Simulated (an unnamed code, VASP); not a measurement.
# Mo2C in two plane-wave programs

Aim: how closely do two programs agree when they are given the same cell, functional and k mesh? The cell is taken from a series of runs on this material, whose earlier steps may have relaxed, scaled, displaced or heated it; both programs get it as it stands.

Main program and level: unnamed code; plane waves, with VASP 6.6.1 beside it; PBEsol.

## Step 1: Starting point

The cell holds 3 atoms: 1 C and 2 Mo. Cell: a = 2.960 Å, b = 3.049 Å, c = 28.600 Å, α = 90.0°, β = 90.0°, γ = 119.0°. Vacuum lies along c.

## Step 2: VASP: zone-centre phonons, PBEsol

Second derivatives magnify differences that forces hide, and they need a tight electronic threshold.

Lines of VASP's logs that name or quote its potential files are left out.

Input file INCAR:

```
SYSTEM = Mo2C
PREC = Accurate
ENCUT = 600
EDIFF = 1E-08
NELM = 120
ISMEAR = 1
SIGMA = 0.2
LREAL = .FALSE.
ALGO = Normal
GGA = PS
NBANDS = 22
LASPH = .TRUE.
LORBIT = 11
LWAVE = .FALSE.
LCHARG = .FALSE.
ISIF = 2
IBRION = 8
GGA_COMPAT = .FALSE.
NELMDL = -8
KPAR = 2
```

Input file POSCAR:

```
Mo2C
1.0
    2.9598989270      0.0000000000      0.0000000000
   -1.4799494635      2.6658815699      0.0000000000
    0.0000000000      0.0000000000     28.6000000000
C Mo
1 2
Direct
    0.0000000000      0.0000000000      0.3496503497
    0.3346143603      0.6692287206      0.3888602322
    0.6653856397      0.3307712794      0.3104404672
```

Input file KPOINTS:

```
Automatic mesh
0
Gamma
18 18 1
0 0 0
```

PAW data sets: C and Mo_sv (PBE family, release 64).

Run with:

```bash
mpirun -np 2 vasp_std
```

Numbers of over 12 decimals in the logs are rounded to 6 here.

Output:

```text
[banner, memory and clock lines left out]
running    2 mpi-ranks, on    1 nodes
 distrk:  each k-point on    1 cores,    2 groups
 distr:  one band on    1 cores,    1 groups

 POSCAR found type information on POSCAR C Mo
 POSCAR found :  2 types and       3 ions
|                                                                             |
|               ----> ADVICE to this user running VASP <----                  |
|                                                                             |
|     You enforced a specific xc type in the INCAR file but a different       |
|     [... a line on the potential file left out ...]
|     I HOPE YOU KNOW WHAT YOU ARE DOING!                                     |
|                                                                             |

 LDA part: xc-table for (Slater+PW92), standard interpolation
 POSCAR, INCAR and KPOINTS ok, starting setup
 FFT: planning ... GRIDC
 FFT: planning ... GRID_SOFT
 FFT: planning ... GRID
 WAVECAR not read
 entering main loop
       N       E                     dE             d eps       ncg     rms          rms(c)
DAV:   1     0.283294527586E+03    0.28329E+03   -0.18970E+04  5452   0.129E+03
DAV:   2    -0.190409859242E+02   -0.30234E+03   -0.29269E+03  5326   0.331E+02
DAV:   3    -0.353689019959E+02   -0.16328E+02   -0.15559E+02  4984   0.694E+01
DAV:   4    -0.359398923215E+02   -0.57099E+00   -0.55584E+00  5108   0.117E+01
DAV:   5    -0.359570253988E+02   -0.17133E-01   -0.17093E-01  4958   0.178E+00
DAV:   6    -0.359578255223E+02   -0.80012E-03   -0.80001E-03  5494   0.317E-01
DAV:   7    -0.359578300113E+02   -0.44889E-05   -0.44886E-05  5034   0.295E-02
DAV:   8    -0.359578301389E+02   -0.12762E-06   -0.12772E-06  5496   0.399E-03    0.371E+01
DAV:   9    -0.308226186216E+02    0.51352E+01   -0.27893E+01  4418   0.340E+01    0.687E+00
DAV:  10    -0.306537884072E+02    0.16883E+00   -0.11532E+00  4652   0.805E+00    0.462E+00
DAV:  11    -0.306090347089E+02    0.44754E-01   -0.18920E-01  4958   0.238E+00    0.475E-01
DAV:  12    -0.306048644746E+02    0.41702E-02   -0.19089E-02  4836   0.716E-01    0.209E-01
DAV:  13    -0.306046758557E+02    0.18862E-03   -0.20003E-03  5020   0.343E-01    0.910E-02
DAV:  14    -0.306049747188E+02   -0.29886E-03   -0.18864E-04  5310   0.647E-02    0.446E-02
[...]
DAV:  21    -0.306064100698E+02   -0.59814E-05   -0.72149E-08  4366   0.100E-03    0.621E-04
DAV:  22    -0.306064239133E+02   -0.13844E-04   -0.87449E-07  3972   0.161E-03    0.439E-04
DAV:  23    -0.306064294226E+02   -0.55092E-05   -0.20052E-07  4000   0.954E-04    0.347E-04
DAV:  24    -0.306064316607E+02   -0.22381E-05   -0.72470E-08  3900   0.619E-04    0.679E-05
DAV:  25    -0.306064321973E+02   -0.53657E-06   -0.10282E-08  3490   0.222E-04    0.255E-05
DAV:  26    -0.306064323539E+02   -0.15663E-06   -0.26912E-09  3246   0.121E-04    0.192E-05
DAV:  27    -0.306064323900E+02   -0.36109E-07   -0.46015E-10  3110   0.753E-05    0.909E-06
DAV:  28    -0.306064323929E+02   -0.29036E-08    0.32872E-10  3076   0.410E-05
   1 F= -.30606432E+02 E0= -.30605411E+02  d E =-.306546E-02
 Linear response reoptimize wavefunctions to high precision
DAV:   1    -0.306064323920E+02    0.88949E-09    0.38304E-10  3040   0.275E-05
DAV:   2    -0.306064323921E+02   -0.25466E-10    0.45254E-10  3082   0.896E-06
 Linear response DOF=           6
 Linear response progress:
  Degree of freedom:   1/  6
       N       E                     dE             d eps       ncg     rms          rms(c)
RMM:   1    -0.127113349747E+00   -0.12711E+00    0.18248E-02  8665   0.189E+00
RMM:   2    -0.116460741498E+00    0.10653E-01   -0.13232E-02  6229   0.472E-01    0.313E-01
RMM:   3    -0.116840524317E+00   -0.37978E-03   -0.17842E-03  6231   0.191E-01    0.169E-01
RMM:   4    -0.117746815461E+00   -0.90629E-03   -0.82111E-04  6351   0.138E-01    0.196E-02
RMM:   5    -0.117619100330E+00    0.12772E-03   -0.48125E-05  6604   0.382E-02    0.467E-03
RMM:   6    -0.117616660124E+00    0.24402E-05   -0.55757E-06  7468   0.955E-03    0.183E-03
RMM:   7    -0.117611557493E+00    0.51026E-05   -0.33534E-07  6434   0.239E-03    0.378E-04
RMM:   8    -0.117616136566E+00   -0.45791E-05   -0.54589E-08  7292   0.923E-04    0.153E-04
RMM:   9    -0.117616764699E+00   -0.62813E-06   -0.15064E-08  7243   0.289E-04    0.242E-05
RMM:  10    -0.117617033419E+00   -0.26872E-06   -0.79099E-09  6918   0.830E-05    0.959E-06
RMM:  11    -0.117616986610E+00    0.46809E-07   -0.38972E-09  7419   0.319E-05    0.569E-06
RMM:  12    -0.117617024933E+00   -0.38324E-07   -0.60975E-09  7209   0.146E-05    0.932E-07
RMM:  13    -0.117617016432E+00    0.85012E-08   -0.15625E-09  6754   0.739E-06    0.371E-07
 first order change of Fermi-energy   0.33376E-02
 force on displaced ion       1 direction 1 : -19.143   0.000   0.000
 Linear response progress:
  Degree of freedom:   2/  6
       N       E                     dE             d eps       ncg     rms          rms(c)
RMM:   1    -0.127097224633E+00   -0.12710E+00    0.15929E-02  8601   0.186E+00
RMM:   2    -0.116043865250E+00    0.11053E-01   -0.13491E-02  6199   0.478E-01    0.306E-01
RMM:   3    -0.116445491121E+00   -0.40163E-03   -0.17910E-03  6140   0.193E-01    0.172E-01
RMM:   4    -0.118400327309E+00   -0.19548E-02   -0.20823E-03  6418   0.206E-01    0.209E-01
[...]
RMM:  15    -0.141150488697E+00   -0.46352E-08   -0.18067E-09  6907   0.160E-05    0.611E-06
 first order change of Fermi-energy   0.12377E-02
 force on displaced ion       1 direction 3 :   0.000   1.887 -17.074
 Linear response progress:
  Degree of freedom:   4/  6
       N       E                     dE             d eps       ncg     rms          rms(c)
RMM:   1    -0.758404759286E+00   -0.75840E+00    0.37785E+00  7399   0.208E+01
RMM:   2    -0.551668767327E+00    0.20674E+00   -0.30655E-01 10428   0.394E+00    0.225E-01
RMM:   3    -0.550561368323E+00    0.11074E-02   -0.11434E-02 14464   0.623E-01    0.133E-01
RMM:   4    -0.549131477600E+00    0.14299E-02   -0.18739E-03 15530   0.229E-01    0.393E-02
RMM:   5    -0.549053293031E+00    0.78185E-04   -0.30704E-04 16435   0.777E-02    0.224E-02
RMM:   6    -0.549077377538E+00   -0.24085E-04   -0.95730E-05 14725   0.349E-02    0.981E-03
RMM:   7    -0.549173638962E+00   -0.96261E-04   -0.39128E-05 14216   0.195E-02    0.278E-03
RMM:   8    -0.549248351063E+00   -0.74712E-04   -0.66177E-05 14422   0.105E-02    0.880E-04
RMM:   9    -0.549250034247E+00   -0.16832E-05   -0.68389E-05 15741   0.454E-03    0.232E-04
RMM:  10    -0.549250647288E+00   -0.61304E-06   -0.59001E-05 16461   0.244E-03    0.153E-04
RMM:  11    -0.549250130915E+00    0.51637E-06   -0.43104E-05 16370   0.146E-03    0.580E-05
RMM:  12    -0.549250584375E+00   -0.45346E-06   -0.29592E-05 15724   0.917E-04    0.433E-05
RMM:  13    -0.549251827944E+00   -0.12436E-05   -0.19484E-05 15139   0.636E-04    0.148E-05
RMM:  14    -0.549252084589E+00   -0.25664E-06   -0.12052E-05 17227   0.393E-04    0.161E-05
RMM:  15    -0.549252647062E+00   -0.56247E-06   -0.80109E-06 15172   0.279E-04    0.480E-06
RMM:  16    -0.549252410104E+00    0.23696E-06   -0.50802E-06 14180   0.181E-04    0.131E-05
RMM:  17    -0.549252503404E+00   -0.93300E-07   -0.33708E-06 15733   0.121E-04    0.123E-05
RMM:  18    -0.549252507167E+00   -0.37636E-08   -0.22019E-06 16287   0.833E-05    0.151E-05
RMM:  19    -0.549252597251E+00   -0.90084E-07   -0.14580E-06 15134   0.633E-05    0.136E-05
 first order change of Fermi-energy  -0.22988E-02
 force on displaced ion       2 direction 1 : -10.532   0.019   0.001
 Linear response progress:
  Degree of freedom:   5/  6
       N       E                     dE             d eps       ncg     rms          rms(c)
RMM:   1    -0.765059729537E+00   -0.76506E+00    0.37325E+00  4094   0.208E+01
RMM:   2    -0.557094694067E+00    0.20797E+00   -0.30826E-01  5818   0.401E+00    0.217E-01
RMM:   3    -0.556227578061E+00    0.86712E-03   -0.10981E-02  8066   0.612E-01    0.129E-01
RMM:   4    -0.555004130413E+00    0.12234E-02   -0.15455E-03  8634   0.218E-01    0.547E-02
RMM:   5    -0.555059258743E+00   -0.55128E-04   -0.56644E-04  7792   0.108E-01    0.812E-02
RMM:   6    -0.554895092505E+00    0.16417E-03   -0.16109E-04  7362   0.633E-02    0.766E-03
RMM:   7    -0.554980251350E+00   -0.85159E-04   -0.25942E-05  8640   0.230E-02    0.290E-03
RMM:   8    -0.555015000307E+00   -0.34749E-04   -0.70738E-06  8356   0.756E-03    0.205E-03
RMM:   9    -0.555061820341E+00   -0.46820E-04   -0.36378E-06  7626   0.496E-03    0.504E-04
RMM:  10    -0.555057896059E+00    0.39243E-05   -0.65743E-07  8404   0.221E-03    0.157E-04
RMM:  11    -0.555056812565E+00    0.10835E-05   -0.13091E-06  9227   0.116E-03    0.748E-05
RMM:  12    -0.555057696272E+00   -0.88371E-06   -0.73864E-07  8610   0.684E-04    0.391E-05
RMM:  13    -0.555058233306E+00   -0.53703E-06   -0.65017E-07  8591   0.428E-04    0.183E-05
RMM:  14    -0.555058535308E+00   -0.30200E-06   -0.45307E-07  9310   0.259E-04    0.121E-05
RMM:  15    -0.555059010104E+00   -0.47480E-06   -0.29458E-07  8204   0.179E-04    0.500E-06
RMM:  16    -0.555058996903E+00    0.13201E-07   -0.19346E-07  9470   0.108E-04    0.279E-06
RMM:  17    -0.555059117361E+00   -0.12046E-06   -0.14452E-07  8351   0.766E-05    0.120E-06
RMM:  18    -0.555059098480E+00    0.18881E-07   -0.83935E-08  8831   0.502E-05    0.139E-06
RMM:  19    -0.555059162491E+00   -0.64011E-07   -0.64938E-08  8233   0.395E-05    0.808E-07
RMM:  20    -0.555059151233E+00    0.11259E-07   -0.34522E-08  8053   0.278E-05    0.462E-07
RMM:  21    -0.555059172269E+00   -0.21037E-07   -0.24862E-08  8307   0.227E-05    0.189E-07
RMM:  22    -0.555059169285E+00    0.29849E-08   -0.12593E-08  5847   0.182E-05    0.233E-07
 first order change of Fermi-energy   0.37621E-01
 force on displaced ion       2 direction 2 :  -0.000  -8.174   0.369
 Linear response progress:
  Degree of freedom:   6/  6
       N       E                     dE             d eps       ncg     rms          rms(c)
RMM:   1    -0.994754429433E+00   -0.99475E+00    0.38755E+00  4138   0.211E+01
RMM:   2    -0.783707573628E+00    0.21105E+00   -0.32886E-01  5766   0.410E+00    0.565E-01
RMM:   3    -0.784223131035E+00   -0.51556E-03   -0.73090E-03  7483   0.588E-01    0.346E-01
RMM:   4    -0.790908117952E+00   -0.66850E-02   -0.11428E-02  7600   0.492E-01    0.581E-01
RMM:   5    -0.782700109920E+00    0.82080E-02   -0.36591E-03  6262   0.295E-01    0.498E-02
RMM:   6    -0.782757177178E+00   -0.57067E-04   -0.39708E-04  7610   0.868E-02    0.209E-02
RMM:   7    -0.782812126727E+00   -0.54950E-04   -0.66104E-05  8138   0.301E-02    0.611E-03
RMM:   8    -0.782858191558E+00   -0.46065E-04   -0.78765E-06  8283   0.127E-02    0.258E-03
RMM:   9    -0.782876654247E+00   -0.18463E-04   -0.37442E-06  8414   0.603E-03    0.819E-04
RMM:  10    -0.782874676118E+00    0.19781E-05   -0.14256E-06  8970   0.267E-03    0.463E-04
RMM:  11    -0.782873380849E+00    0.12953E-05   -0.27876E-07  7938   0.131E-03    0.144E-04
RMM:  12    -0.782875274405E+00   -0.18936E-05   -0.79310E-07  7962   0.823E-04    0.130E-04
RMM:  13    -0.782875412805E+00   -0.13840E-06   -0.51437E-08  8138   0.497E-04    0.518E-05
RMM:  14    -0.782876431039E+00   -0.10182E-05   -0.32814E-07  8265   0.356E-04    0.345E-05
RMM:  15    -0.782877159203E+00   -0.72816E-06   -0.98160E-08  8319   0.231E-04    0.178E-05
RMM:  16    -0.782877075257E+00    0.83946E-07   -0.91066E-08  7986   0.137E-04    0.109E-05
RMM:  17    -0.782877106080E+00   -0.30823E-07   -0.46134E-08  8686   0.829E-05    0.542E-06
RMM:  18    -0.782877140424E+00   -0.34344E-07   -0.65207E-08  8267   0.635E-05    0.287E-06
RMM:  19    -0.782877149910E+00   -0.94861E-08   -0.19507E-08  8222   0.487E-05    0.311E-06
 first order change of Fermi-energy  -0.65248E+00
 force on displaced ion       2 direction 3 :  -0.000   0.388 -15.253
 Linear response finished
```

From OUTCAR (step 2):

```text
ion  position               nearest neighbor table
   1  0.000  0.000  0.350-   3 2.06   3 2.06   2 2.06   2 2.06   3 2.11   2 2.11
   2  0.335  0.669  0.389-   1 2.06   1 2.06   1 2.11   3 2.83   3 2.83   3 2.85
   3  0.665  0.331  0.310-   1 2.06   1 2.06   1 2.11   2 2.83   2 2.83   2 2.85

  LATTYP: Found a base centered orthorhombic cell.
 ALAT       =     2.9598989270
 B/A-ratio  =     1.8013328398
 C/A-ratio  =     9.6624921004

 Subroutine GETGRP returns: Found  4 space group operations
 (whereof  2 operations were pure point group operations)

The static configuration has the point symmetry C_1h.
 The point group associated with its full space group is C_2h.

 Found     91 irreducible k-points:

   k-points           NKPTS =     91   k-points in BZ     NKDIM =     91   number of bands    NBANDS=     22

   dimension x,y,z NGX =    24 NGY =   24 NGZ =  240
   dimension x,y,z NGXF=    48 NGYF=   48 NGZF=  480

   ENCUT  =  600.0 eV  44.10 Ry    6.64 a.u.   5.91  6.09 57.12*2*pi/ulx,y,z

   NELECT =      32.0000    total number of electrons

 k-points in reciprocal lattice and weights: Automatic mesh
   0.00000000  0.00000000  0.00000000       0.003
   0.05555556 -0.00000000  0.00000000       0.012
   0.11111111 -0.00000000  0.00000000       0.012
   0.16666667 -0.00000000  0.00000000       0.012
   0.22222222 -0.00000000  0.00000000       0.012
   0.27777778 -0.00000000  0.00000000       0.012
   0.33333333 -0.00000000  0.00000000       0.012
   0.38888889 -0.00000000  0.00000000       0.012
   0.44444444 -0.00000000  0.00000000       0.012
[...]
0.11111111  0.44444444  0.00000000       0.006
   0.00000000  0.50000000  0.00000000       0.003

 average (electrostatic) potential at core
       1 -57.8115       2 -83.7939       3 -83.7939

  Total        0.3217219     -2.3862395      0.0393113      0.0000000      0.0040809      0.0000000
  in kB        2.2840597    -16.9410700      0.2790901      0.0000000      0.0289724      0.0000000
  external PRESSURE =      -4.7926401 kB  Pullay stress =       0.0000000 kB

  energy-cutoff  :      600.00
  volume of cell :      225.68
      direct lattice vectors                 reciprocal lattice vectors
     2.959898927  0.000000000  0.000000000     0.337849374  0.187555218  0.000000000
    -1.479949463  2.665881570  0.000000000     0.000000000  0.375110437  0.000000000
     0.000000000  0.000000000 28.600000000     0.000000000  0.000000000  0.034965035

 POSITION                                       TOTAL-FORCE (eV/Angst)
 -----------------------------------------------------------------------------------
      0.00000      0.00000     10.00000         0.000000      0.000000     -0.000000
      0.00000      1.78408     11.12140        -0.000000      0.001920      0.037891
      1.47995      0.88180      8.87860         0.000000     -0.001920     -0.037891
 -----------------------------------------------------------------------------------
    total drift:                                0.000000      0.000002     -0.000035

 Eigenvectors and eigenvalues of the dynamical matrix
 ----------------------------------------------------

   1 f  =   20.344589 THz   127.828821 2PiTHz  678.622432 cm-1    84.138420 meV
             X         Y         Z           dx          dy          dz
      0.000000  0.000000 10.000000     0.970096    0.000000   -0.000000
      0.000000  1.784085 11.121403    -0.171629   -0.000000    0.000000
      1.479949  0.881797  8.878597    -0.171629   -0.000000    0.000000

   2 f  =   19.855855 THz   124.758014 2PiTHz  662.320016 cm-1    82.117179 meV
             X         Y         Z           dx          dy          dz
      0.000000  0.000000 10.000000     0.000000   -0.508031    0.826432
      0.000000  1.784085 11.121403    -0.000000    0.089818   -0.146252
      1.479949  0.881797  8.878597     0.000000    0.089818   -0.146252

   3 f  =   17.400746 THz   109.332115 2PiTHz  580.426425 cm-1    71.963673 meV
             X         Y         Z           dx          dy          dz
      0.000000  0.000000 10.000000     0.000000   -0.826446   -0.508053
      0.000000  1.784085 11.121403    -0.000000    0.146213    0.089757
      1.479949  0.881797  8.878597     0.000000    0.146213    0.089757

   4 f  =    7.481677 THz    47.008761 2PiTHz  249.561869 cm-1    30.941714 meV
             X         Y         Z           dx          dy          dz
      0.000000  0.000000 10.000000     0.000000    0.000000    0.000000
      0.000000  1.784085 11.121403    -0.000000    0.010138    0.707034
      1.479949  0.881797  8.878597     0.000000   -0.010138   -0.707034

   5 f  =    5.410623 THz    33.995944 2PiTHz  180.478941 cm-1    22.376527 meV
             X         Y         Z           dx          dy          dz
      0.000000  0.000000 10.000000     0.000000    0.000000   -0.000000
      0.000000  1.784085 11.121403     0.707107    0.000000    0.000000
      1.479949  0.881797  8.878597    -0.707107   -0.000000   -0.000000

   6 f  =    4.725613 THz    29.691902 2PiTHz  157.629483 cm-1    19.543556 meV
             X         Y         Z           dx          dy          dz
      0.000000  0.000000 10.000000     0.000000    0.000000   -0.000000
      0.000000  1.784085 11.121403     0.000000   -0.707034    0.010138
      1.479949  0.881797  8.878597    -0.000000    0.707034   -0.010138

   7 f/i=    0.000184 THz     0.001154 2PiTHz    0.006129 cm-1     0.000760 meV
             X         Y         Z           dx          dy          dz
      0.000000  0.000000 10.000000     0.242720   -0.000000    0.000000
      0.000000  1.784085 11.121403     0.685962   -0.000000    0.000000
      1.479949  0.881797  8.878597     0.685962   -0.000000    0.000000

   8 f/i=    0.001498 THz     0.009411 2PiTHz    0.049959 cm-1     0.006194 meV
             X         Y         Z           dx          dy          dz
      0.000000  0.000000 10.000000     0.000000    0.237290   -0.050939
      0.000000  1.784085 11.121403     0.000000    0.670640   -0.144193
      1.479949  0.881797  8.878597     0.000000    0.670640   -0.144193

   9 f/i=    0.003264 THz     0.020509 2PiTHz    0.108879 cm-1     0.013499 meV
             X         Y         Z           dx          dy          dz
      0.000000  0.000000 10.000000     0.000000   -0.050838   -0.237271
      0.000000  1.784085 11.121403     0.000000   -0.144211   -0.670643
      1.479949  0.881797  8.878597     0.000000   -0.144211   -0.670643

 ELASTIC MODULI CONTR FROM IONIC RELAXATION (kBar)
 Direction    XX          YY          ZZ          XY          YZ          ZX
 --------------------------------------------------------------------------------
 XX        -289.4316   -308.4935   -337.3124      0.0000     -1.8926      0.0000
 YY        -308.4935   -347.5621   -358.7055      0.0000     38.8997      0.0000
 ZZ        -337.3124   -358.7055   -393.1501      0.0000     -3.9997      0.0000
 XY           0.0000      0.0000      0.0000     -2.2114      0.0000    -20.3600
 YZ          -1.8926     38.8997     -3.9997      0.0000    -89.2964      0.0000
 ZX           0.0000      0.0000      0.0000    -20.3600      0.0000   -187.4544
 --------------------------------------------------------------------------------
```

(Part 1 of 2 ends here.)

[Lines on the potential files, build, host, timing and source positions are cut from VASP's logs without a mark.]

[Logs are printed without paths, hosts, clocks, repeated set-up lines and the standing remarks that a program may print on its own settings, such as how far it seeks lower states.]

[Hosts, paths, dates, database ids (printed as entryN), source tags and the programs' standing remarks are cut or masked in the printed files.]

[VASP runs that did not converge can be left out without a line of their own.]
